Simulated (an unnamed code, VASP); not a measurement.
# Cross-check of SnTeS (1T-SnSTe monolayer) between VASP and the unnamed code

One calculation is typed for both programs; each brings its own data sets. How far apart do they land? The cell is taken from a series of runs on this material, whose earlier steps may have relaxed, scaled, displaced or heated it; both programs get it as it stands.

Program: the unnamed code. Level of theory: plane waves, with VASP 6.6.1 beside it; PBE with D3(BJ). Results are calculated unless marked as measured.

## Step 1: The structure

The cell holds 3 atoms: 1 Te, 1 Sn and 1 S. Cell: a = 3.846 Å, b = 3.846 Å, c = 21.333 Å, α = 90.0°, β = 90.0°, γ = 120.0°. Vacuum lies along c.

## Step 2: unnamed code: single point, PBE with D3(BJ)

The unnamed code runs on its PAW soft_1 files.

A single point takes one fixed geometry, so differences don't come from the geometry; what else differs is listed under the comparison.

input.yaml

```yaml
crystal:
  lattice:
    - [3.84606597, 0.0, 0.0]
    - [-1.923032985, 3.3307908347, 0.0]
    - [0.0, 0.0, 21.3327729543]
  atoms:
    - { symbol: Te, position: [0.6666666667, 0.3333333333, 0.421886082] }
    - { symbol: Sn, position: [0.0, 0.0, 0.5112966514] }
    - { symbol: S, position: [0.3333333333, 0.6666666667, 0.578113918] }
kpoints:
  mp_grid: { grid: [12, 12, 1] }
  band_path:
    path: [[0, 0, 0], [0.5, 0, 0], [0.33333333, 0.33333333, 0], [0, 0, 0]]
    npoints: 16
hamiltonian:
  xc: pbe
  dispersion: d3bj
  pseudopotentials: { kind: paw, paw: { folder: soft_1 } }
scf:
  occupations: { method: fermi_dirac, width: 0.02585 }
  convergence: { dr2_threshold: 1.0e-10 }
efield:
  axis: 3
  dipole_correction: true
  ramp_position: 0.97
  ramp_width: 0.06
  amplitude: 0
output:
  dos: { projected: true, e_range: [-6, 5] }
  write_potential: true
  write_density: true
  volumetric_format: npy
  elf: true
```

On the command line:

```console
dft run input.yaml --threads 2 --pin off --max-ram 3072MiB --backend cpu --events-out ev --progress --plain --runs-dir out
```

Numbers of over 12 decimals in the logs are rounded to 6 here.

What it wrote:

```text
Engine: dft, aarch64-unknown-linux-gnu
Pseudopotentials: kind: paw
Pseudopotential: Te, paw, valence charge 16, recommended cutoff 420 eV (normal), soft_1/Te.paw
Pseudopotential: Sn, paw, valence charge 14, recommended cutoff 420 eV (normal), soft_1/Sn.paw
Pseudopotential: S, paw, valence charge 6, recommended cutoff 420 eV (normal), soft_1/S.paw
Functional definition: PBE
  parameter kappa = 0.804
  parameter beta = 0.066725
  exchange = pbe_x(kappa = kappa, mu = beta*pi^2/3)
  correlation = pbe_c(beta = beta)
Crystal: 3 atoms, lattice volume = 273.282 Å³
Basis set: ecut = 420 eV, 5351 PW (Γ)
Bands: 22, of which v1, the nominal top of the filled ones, is band 18 counted from 1 (17 counted from 0)
Symmetry: 6 space group operations
Space group: P3m1 (ITA 156), of the structure as read, at distance tolerance 6.5e-5 Å
k-points: 19 of 144 (time reversal used)
Non-local potential: Te, projectors of the file, l = 0: 2, l = 1: 2, l = 2: 2, l = 3: 1
Non-local potential: Sn, projectors of the file, l = 0: 2, l = 1: 2, l = 2: 2, l = 3: 1
Non-local potential: S, projectors of the file, l = 0: 2, l = 1: 2, l = 2: 1
PAW form: soft (Blöchl's): semilocal exchange-correlation on the pseudo side does not see the compensation charge
PAW one-centre angular grid: Te, 590 points (default); XC on 64 Gauss nodes
PAW one-centre angular grid: Sn, 590 points (default); XC on 64 Gauss nodes
PAW one-centre angular grid: S, 110 points (default); XC on 64 Gauss nodes
Initial density: superposition of atomic densities (neutral atoms: chi_scale 0, normalization atom)
Initial wavefunctions: pseudopotential atomic-orbital guess
Functional: x = pbe(κ = 0.804, μ = 0.219515), c = pbe(β = 0.066725)
SCF iter   1: F=—  HF=-13907.949126 eV  |F-HF|=—  |Δ(HF+E_count)|=         —  Δρ=1.63e-2  dr2=1.44e0  ethr=3.10e-3  p=0.000 e·Å  D=3.98e-8 V/Å  ΔV_dip=-0.00 eV  dr2_dipole=1.00e-1  V_vac-E_F(+/−)=5.49/5.49 eV  ⟨swp⟩=11.5  Hψ=2879  notcnv=0
efield: sawtooth ramp at fractional position 0.9700 (set: `efield.ramp_position`, or a place that a band, a saddle search or an elastic batch's reference lends), width 0.0600; the density the first Hamiltonian is built on has a dipole p = 0.000 e·Å; the dipole correction subtracts the counter field D = 3.98e-8 V/Å, which shifts the + side's vacuum level by -0.00 eV against the − side's; the planar-averaged density in the ramp window peaks in size at 8.6e-7 e/Å³
preconditioner: auto → LDOS  [insulator: Δε(μ)=0.090 eV  Ē_g=8.912 eV  σ=0.026 eV  W_gap=0.68  n_scr=30 (ndim 8)  ℏωp=9.0 eV  f_vac=0.664  D(μ)=1.46/eV (n_scr^D=6)  ε∞_Penn≈2.0  β→1.0]
SCF iter   2: F=—  HF=-13907.733575 eV  |F-HF|=—  |Δ(HF+E_count)|=   2.16e-1  Δρ=9.58e-3  dr2=5.92e-1  ethr=3.10e-3  p=-0.076 e·Å  D=-5.06e-2 V/Å  ΔV_dip=1.08 eV  dr2_dipole=8.32e-2  V_vac-E_F(+/−)=5.60/4.52 eV  ⟨swp⟩=3.7  Hψ=968  notcnv=0
SCF iter   3: F=—  HF=-13907.637970 eV  |F-HF|=—  |Δ(HF+E_count)|=   9.56e-2  Δρ=2.28e-3  dr2=8.77e-2  ethr=1.64e-3  p=-0.023 e·Å  D=-1.53e-2 V/Å  ΔV_dip=0.33 eV  dr2_dipole=2.36e-2  V_vac-E_F(+/−)=5.29/4.96 eV  ⟨swp⟩=3.5  Hψ=763  notcnv=0
SCF iter   4: F=—  HF=-13907.627421 eV  |F-HF|=—  |Δ(HF+E_count)|=   1.05e-2  Δρ=7.64e-4  dr2=3.34e-3  ethr=2.44e-4  p=-0.045 e·Å  D=-2.98e-2 V/Å  ΔV_dip=0.64 eV  dr2_dipole=4.44e-4  V_vac-E_F(+/−)=5.43/4.80 eV  ⟨swp⟩=2.4  Hψ=575  notcnv=0
SCF iter   5: F=—  HF=-13907.626891 eV  |F-HF|=—  |Δ(HF+E_count)|=   5.30e-4  Δρ=1.81e-4  dr2=9.40e-5  ethr=9.28e-6  p=-0.048 e·Å  D=-3.20e-2 V/Å  ΔV_dip=0.68 eV  dr2_dipole=7.35e-6  V_vac-E_F(+/−)=5.44/4.76 eV  ⟨swp⟩=2.1  Hψ=766  notcnv=0
SCF iter   6: F=—  HF=-13907.626939 eV  |F-HF|=—  |Δ(HF+E_count)|=   4.77e-5  Δρ=5.89e-5  dr2=8.15e-6  ethr=2.61e-7  p=-0.049 e·Å  D=-3.22e-2 V/Å  ΔV_dip=0.69 eV  dr2_dipole=3.40e-8  V_vac-E_F(+/−)=5.44/4.76 eV  ⟨swp⟩=2.6  Hψ=836  notcnv=0
SCF iter   7: F=—  HF=-13907.626956 eV  |F-HF|=—  |Δ(HF+E_count)|=   1.67e-5  Δρ=1.41e-5  dr2=1.23e-6  ethr=2.26e-8  p=-0.049 e·Å  D=-3.23e-2 V/Å  ΔV_dip=0.69 eV  dr2_dipole=9.05e-11  V_vac-E_F(+/−)=5.45/4.76 eV  ⟨swp⟩=2.9  Hψ=769  notcnv=0
SCF iter   8: F=—  HF=-13907.626993 eV  |F-HF|=—  |Δ(HF+E_count)|=   3.75e-5  Δρ=4.80e-6  dr2=4.34e-8  ethr=3.42e-9  p=-0.049 e·Å  D=-3.23e-2 V/Å  ΔV_dip=0.69 eV  dr2_dipole=7.81e-10  V_vac-E_F(+/−)=5.44/4.76 eV  ⟨swp⟩=3.0  Hψ=800  notcnv=0
SCF iter   9: F=—  HF=-13907.626993 eV  |F-HF|=—  |Δ(HF+E_count)|=   1.00e-7  Δρ=1.47e-6  dr2=1.23e-8  ethr=1.21e-10  p=-0.049 e·Å  D=-3.23e-2 V/Å  ΔV_dip=0.69 eV  dr2_dipole=2.53e-9  V_vac-E_F(+/−)=5.44/4.76 eV  ⟨swp⟩=3.3  Hψ=891  notcnv=0
SCF iter  10: F=—  HF=-13907.626993 eV  |F-HF|=—  |Δ(HF+E_count)|=   6.49e-9  Δρ=5.15e-7  dr2=8.13e-10  ethr=3.41e-11  p=-0.049 e·Å  D=-3.23e-2 V/Å  ΔV_dip=0.69 eV  dr2_dipole=8.20e-11  V_vac-E_F(+/−)=5.44/4.76 eV  ⟨swp⟩=2.0  Hψ=508  notcnv=0
SCF iter  11: F=-13907.626993 eV  HF=-13907.626993 eV  |F-HF|=1.35e-10  |Δ(HF+E_count)|=   1.12e-9  Δρ=1.61e-7  dr2=5.17e-11  ethr=1.00e-12  p=-0.049 e·Å  D=-3.23e-2 V/Å  ΔV_dip=0.69 eV  dr2_dipole=4.40e-12  V_vac-E_F(+/−)=5.44/4.76 eV  ⟨swp⟩=4.6  Hψ=1452  notcnv=0
SCF 1 converged in 11 iterations: F = -13907.626993 eV  dr2 = 5.17e-11
  greatest PAW one-centre occupation: 0.998 electrons in one spin orbital (limit 2), on the Te atom at site 0 (counted from 0), in its partial waves of l = 2
NSCF: frozen V_eff on 49 k-points
efield: sawtooth ramp at fractional position 0.9700 (kept from the solve that this one continues, or follows in the run), width 0.0600; the density the first Hamiltonian is built on has a dipole p = -0.049 e·Å; the dipole correction subtracts the counter field D = -3.23e-2 V/Å, which shifts the + side's vacuum level by +0.69 eV against the − side's; the planar-averaged density in the ramp window peaks in size at 8.8e-7 e/Å³
WARN: The output density's exchange-correlation potential varies sharply where the density is thin. Do not read a vacuum level from v_tot or v_xc, or from such a field of the output density. On a cell that repeats whose density bears no net charge and no dipole along the vacuum's axis use v_es (v_loc + v_h of the components); under efield.dipole_correction with no amplitude use v_es + v_field, which holds any externa [...]
SCF converged after 11 iterations
Free energy (F): -13907.626993 eV
Harris-Foulkes:  -13907.626993 eV  (|F-HF|=1.35e-10)
Internal energy: -13907.624195 eV  (E = F + TS)
E sigma→0 (E₀):  -13907.625594 eV
Entropy (-TS):   -0.002798 eV (-0.933 meV/atom)
Fermi energy:    -1.059947 eV
Dipole field:    D = -0.032286 V/Å  (p = -0.048759 e·Å, saw-weighted, corrected)
Work function:   Φ+ = 5.4448 eV   Φ− = 4.7560 eV
Levels:          The Fermi level and band energies are counted from a zero that moves with the ramp; work functions are not
--- Per-component energies (eV) ---
  E_band       = -709.251323
  E_kinetic    = 444.532946
  E_local      = -22529.814086  (includes V_loc(G=0)·N_el)
  E_nonlocal   = 245.448011
  E_hartree    = 11062.560426
  E_xc         = -335.654267
  E_vxc        = -262.850339  (∫ρ·V_xc dr)
  E_paw        = -9650.678815  (= ΣΔE_a)
  E_vpaw       = -731.261584  (= ΣTr[D̂ρ^β])
  E_aug_tail   = 0.000390  (compensation charges beyond the density's cutoff)
  E_efield     = 0.000787  (sawtooth field / dipole correction)
  E_vefield    = -0.427502  (∫n·V_field dr)
  E_ewald      = 6856.773870
  E_disp       = -0.793458  (pairwise vdW)
  E_smearing   = -0.002798  (= −TS)
  E_closure    = 0.000000  (closes the sum)
  Σ components = -13907.626993   (vs F -13907.626993, Δ=0.00e0)
--- Band table (eV; the first three rows and the last of 19) ---
  k-point 0: bands = [... 14 lower, -2.9958, -2.9958, -0.7717, -0.7717, -0.5593, 1.9442, 2.6247, 2.6247]
  k-point 1: bands = [... 14 lower, -3.1401, -3.0966, -1.4252, -0.8647, -0.1973, 2.1670, 2.5943, 2.7815]
  k-point 2: bands = [... 14 lower, -3.3515, -3.0757, -2.4780, -1.0895, 0.1023, 1.9362, 3.1305, 3.1503]
  k-point 18: bands = [... 14 lower, -5.1853, -5.0999, -3.0015, -2.5272, -0.4924, 2.6706, 3.2612, 3.9426]
```

The job ended after 14 s (2 threads of Arm Neoverse V1, shared host; peak memory 0.51 GiB).

Reading the cycles: dr2 is the Hartree energy of the density residual (eV), the measure of convergence; HF is the Harris–Foulkes estimate of the energy, which meets the free energy F at convergence.

## Step 3: VASP: single point, PBE with D3(BJ)

The same cell, functional, mesh and smearing now go to VASP, with its own data sets.

Lines of VASP's logs that name or quote its potential files are left out.

INCAR

```
SYSTEM = SnTeS
PREC = Accurate
ENCUT = 400
EDIFF = 1E-06
NELM = 120
ISMEAR = -1
SIGMA = 0.02585
LREAL = .FALSE.
ALGO = Normal
GGA = PE
IVDW = 12
NBANDS = 19
LORBIT = 11
LWAVE = .FALSE.
LCHARG = .FALSE.
ISIF = 2
LDIPOL = .TRUE.
IDIPOL = 3
DIPOL = 0.5 0.5 0.504
LVHAR = .TRUE.
LASPH = .TRUE.
GGA_COMPAT = .FALSE.
NELMDL = -8
```

POSCAR

```
SnTeS
1.0
    3.8460659700      0.0000000000      0.0000000000
   -1.9230329850      3.3307908347      0.0000000000
    0.0000000000      0.0000000000     21.3327729543
Te Sn S
1 1 1
Direct
    0.6666666667      0.3333333333      0.4218860820
    0.0000000000      1.0000000000      0.5112966514
    0.3333333334      0.6666666666      0.5781139180
```

KPOINTS

```
Automatic mesh
0
Gamma
12 12 1
0 0 0
```

Potentials, in the order of the species: Te, Sn_d and S (PBE family, release 64).

On the command line:

```console
mpirun -np 1 vasp_std
```

What it wrote:

```text
[banner, memory and clock lines left out]
running    1 mpi-ranks, on    1 nodes
 distrk:  each k-point on    1 cores,    1 groups
 distr:  one band on    1 cores,    1 groups

 POSCAR found type information on POSCAR TeSnS
 POSCAR found :  3 types and       3 ions
 LDA part: xc-table for (Slater+PW92), standard interpolation
 POSCAR, INCAR and KPOINTS ok, starting setup
 FFT: planning ... GRIDC
 FFT: planning ... GRID_SOFT
 FFT: planning ... GRID
 WAVECAR not read
 entering main loop
       N       E                     dE             d eps       ncg     rms          rms(c)
DAV:   1     0.161541825471E+03    0.16154E+03   -0.98741E+03   842   0.906E+02
DAV:   2     0.544649667044E+01   -0.15610E+03   -0.15233E+03   959   0.219E+02
DAV:   3    -0.112925188561E+02   -0.16739E+02   -0.16621E+02   904   0.859E+01
DAV:   4    -0.118367020307E+02   -0.54418E+00   -0.54048E+00  1020   0.175E+01
DAV:   5    -0.118494623955E+02   -0.12760E-01   -0.12758E-01  1100   0.235E+00
DAV:   6    -0.118495889591E+02   -0.12656E-03   -0.12656E-03  1050   0.220E-01
DAV:   7    -0.118495946101E+02   -0.56510E-05   -0.56510E-05  1108   0.409E-02
DAV:   8    -0.118495946838E+02   -0.73745E-07   -0.73841E-07   877   0.510E-03    0.755E+00
DAV:   9    -0.115455334786E+02    0.30406E+00   -0.14019E+00   995   0.814E+00    0.490E+00
DAV:  10    -0.115602119423E+02   -0.14678E-01   -0.92680E-01   868   0.475E+00    0.190E+00
DAV:  11    -0.115299949674E+02    0.30217E-01   -0.46574E-01   868   0.281E+00    0.503E-01
DAV:  12    -0.115253544316E+02    0.46405E-02   -0.47909E-02   910   0.119E+00    0.384E-01
DAV:  13    -0.115258087233E+02   -0.45429E-03   -0.79310E-03   838   0.447E-01    0.198E-01
DAV:  14    -0.115254807480E+02    0.32798E-03   -0.39729E-03   917   0.263E-01    0.126E-01
[...]
DAV:  20    -0.115256195212E+02   -0.84607E-05   -0.20241E-06   979   0.726E-03    0.185E-02
DAV:  21    -0.115256614915E+02   -0.41970E-04   -0.11191E-05   743   0.143E-02    0.745E-03
DAV:  22    -0.115256959372E+02   -0.34446E-04   -0.57189E-06   681   0.846E-03    0.562E-03
DAV:  23    -0.115257087219E+02   -0.12785E-04   -0.61245E-07   794   0.299E-03    0.519E-03
DAV:  24    -0.115257151990E+02   -0.64771E-05   -0.34614E-07   801   0.243E-03    0.512E-03
DAV:  25    -0.115257186945E+02   -0.34955E-05   -0.48564E-07   765   0.255E-03    0.345E-03
DAV:  26    -0.115257201850E+02   -0.14905E-05   -0.64640E-08   778   0.145E-03    0.188E-03
DAV:  27    -0.115257207131E+02   -0.52808E-06   -0.30073E-08   757   0.700E-04
   1 F= -.12319096E+02 E0= -.12317676E+02  d E =-.283974E-02
```

From OUTCAR (step 3):

```text
ion  position               nearest neighbor table
   1  0.667  0.333  0.422-   2 2.93   2 2.93   2 2.93
   2  0.000  0.000  0.511-   3 2.64   3 2.64   3 2.64   1 2.93   1 2.93   1 2.93
   3  0.333  0.667  0.578-   2 2.64   2 2.64   2 2.64

  LATTYP: Found a hexagonal cell.
 ALAT       =     3.8460659700
 C/A-ratio  =     5.5466476968

 Subroutine GETGRP returns: Found  6 space group operations
 (whereof  6 operations were pure point group operations)

The static configuration has the point symmetry C_3v.

 Found     19 irreducible k-points:

   k-points           NKPTS =     19   k-points in BZ     NKDIM =     19   number of bands    NBANDS=     19

   dimension x,y,z NGX =    28 NGY =   28 NGZ =  140
   dimension x,y,z NGXF=    56 NGYF=   56 NGZF=  280

   ENCUT  =  400.0 eV  29.40 Ry    5.42 a.u.   6.27  6.27 34.79*2*pi/ulx,y,z

   NELECT =      26.0000    total number of electrons

 k-points in reciprocal lattice and weights: Automatic mesh
   0.00000000  0.00000000  0.00000000       0.007
   0.08333333  0.00000000  0.00000000       0.042
   0.16666667  0.00000000  0.00000000       0.042
   0.25000000  0.00000000  0.00000000       0.042
   0.33333333  0.00000000  0.00000000       0.042
   0.41666667  0.00000000  0.00000000       0.042
   0.50000000  0.00000000  0.00000000       0.021
   0.08333333  0.08333333  0.00000000       0.042
   0.16666667  0.08333333  0.00000000       0.083
[...]
0.33333333  0.25000000  0.00000000       0.083
   0.33333333  0.33333333  0.00000000       0.014

 dipolmoment           0.000000      0.000000      0.047173 electrons x Angstroem

 average (electrostatic) potential at core
       1 -95.9420       2-109.2755       3 -93.4820

 E-fermi :  -1.7756

 k-point     1 :       0.0000    0.0000    0.0000
  band No.  band energies     occupation
    ...
      7     -13.6275      2.00000
      8      -8.0702      2.00000
      9      -3.8980      2.00000
     10      -3.7167      2.00000
     11      -3.7167      2.00000
     12      -1.4862      0.00003
     13      -1.4862      0.00003
     14      -1.2738      0.00000
     15       1.2253      0.00000
     16       1.9072      0.00000
    ...

 k-point     2 :       0.0833    0.0000    0.0000
  band No.  band energies     occupation
    ...
      8      -8.0719      2.00000
      9      -4.1392      2.00000
     10      -3.8613      2.00000
     11      -3.8175      2.00000
     12      -2.1413      2.00000
     13      -1.5795      0.00101
     14      -0.9122      0.00000
     15       1.4493      0.00000
     16       1.8786      0.00000
     17       2.0644      0.00000
    ...

 k-point     3 :       0.1667    0.0000    0.0000
  band No.  band energies     occupation
    ...
      9      -4.9434      2.00000
     10      -4.0723      2.00000
     11      -3.7966      2.00000
     12      -3.1954      2.00000
     13      -1.8046      1.50949
     14      -0.6141      0.00000
     15       1.2197      0.00000
     16       2.4141      0.00000
     17       2.4356      0.00000
     18       3.1464      0.00000
    ...

 Edisp (eV)   -0.79337

  Total      -0.01696    -0.01696    -0.09960    -0.00000     0.00000     0.00000
  in kB      -0.09942    -0.09942    -0.58392    -0.00000     0.00000     0.00000
  external pressure =       -0.26 kB  Pullay stress =        0.00 kB

  energy-cutoff  :      400.00
  volume of cell :      273.28
      direct lattice vectors                 reciprocal lattice vectors
     3.846065970  0.000000000  0.000000000     0.260005941  0.150114500  0.000000000
    -1.923032985  3.330790835  0.000000000     0.000000000  0.300229000  0.000000000
     0.000000000  0.000000000 21.332772954     0.000000000  0.000000000  0.046876231

 POSITION                                       TOTAL-FORCE (eV/Angst)
 -----------------------------------------------------------------------------------
      1.92303      1.11026      9.00000         0.000000     -0.000000      0.042885
      0.00000      0.00000     10.90738         0.000000      0.000000     -0.049890
      0.00000      2.22053     12.33277        -0.000000      0.000000      0.007005
 -----------------------------------------------------------------------------------
    total drift:                               -0.000000     -0.000000     -0.001891

  FREE ENERGIE OF THE ION-ELECTRON SYSTEM (eV)
  ---------------------------------------------------
  free  energy   TOTEN  =       -12.3190956729 eV

  energy  without entropy=      -12.3162559338  energy(sigma->0) =      -12.31767580

 vacuum level on the upper side and lower side of the slab         3.651         2.984

 total charge
# of ion       s       p       d       tot
------------------------------------------
    1        1.402   1.951   0.029   3.381
    2        1.098   0.973  10.080  12.151
    3        1.365   2.296   0.000   3.661
--------------------------------------------------
tot          3.865   5.219  10.110  19.194

[... 3 further parts left out ...]
```

## Step 4: Comparison

Known differences besides the potentials themselves: the data sets hold 36 valence electrons in the unnamed code (on its PAW soft_1 files) and 26 in VASP; the cutoff is 420 eV in the unnamed code and 400 eV in VASP. Total energies have different zeros and are not compared.

Both answers:

```
                                   quantity  unnamed  VASP  difference
 work function, lower of the two faces (eV)    4.76  4.76        0.00
work function, higher of the two faces (eV)    5.44  5.43       +0.02
```

Where the cell holds vacuum, a pressure given here is an average over it and none of the material.

## Step 5: Results

- difference in work function, higher of the two faces (single point, PBE with D3(BJ)): 0.018 eV

What this shows: The difference in work function, higher of the two faces is 0.018 eV (single point, PBE with D3(BJ)). The data sets hold unlike numbers of valence electrons (36 in the unnamed code and 26 in VASP), so part of the differences may come from the potentials. Such differences can come from data sets, numerical settings and the points named under the comparisons, not from the functional's error against experiment.

[Lines on the potential files, build, host, timing and source positions are cut from VASP's logs without a mark.]

[Logs are printed without paths, hosts, clocks, repeated set-up lines and the standing remarks that a program may print on its own settings, such as how far it seeks lower states.]

[Hosts, paths, dates, database ids (printed as entryN), source tags and the programs' standing remarks are cut or masked in the printed files.]

[VASP runs that did not converge can be left out without a line of their own.]
